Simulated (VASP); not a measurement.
Runs of VASP 6.6.1 on GaBiH2. The cell holds a slab with vacuum, 4 atoms: a = 4.409 Å, b = 4.409 Å, c = 32.000 Å, α = 90.00°, β = 90.00°, γ = 120.00°. The cell was built by a generator and needn't be a form met in nature.

| cell | k mesh | smearing | gap on the mesh (eV) | largest force (eV/Å) |
| --- | --- | --- | --- | --- |
| P3m1, 134.69 Å³/atom | 9 × 9 × 1 | gaussian 0.02 eV | 0.53 | 0.56 |
| P3m1, 134.69 Å³/atom | 6 × 6 × 1 | gaussian 0.1 eV | 0.53 | 0.56 |
| the lower layer alone in the bilayer's cell | 6 × 6 × 1 | gaussian 0.05 eV | 0.29 | 0.03 |
| P3m1, 142.63 Å³/atom | 9 × 9 × 1 | gaussian 0.02 eV | (a) | 0.03 |

Alike in all rows: task single point; level PBE+D3(BJ); potentials or basis VASP PAW PBE potentials, release 64 (Ga_d, Bi_d, H); no spin polarisation; cutoff (eV) 520.

**Question.** Estimate the missing entries.

**Answer.** (a) 0.30.

Caveats: spin-orbit coupling is left out, which as a rule narrows the gap of such compounds by several tenths of an eV.

A k mesh can miss the band edges, and the runs leave out spin-orbit coupling on Bi, Ga.

Run times: 4 timed runs behind this (PBE+D3(BJ) single point; inputs of 4 atoms) took 2.2 to 6.7 min of wall time each, on one MPI rank of AMD EPYC 9R45 (Zen 5) or Intel Xeon Platinum 8259CL (Skylake/Cascade Lake). Launch command: `mpirun -np 1 vasp_std > vasp.out`. The hosts were shared with other jobs, which can slow a run.
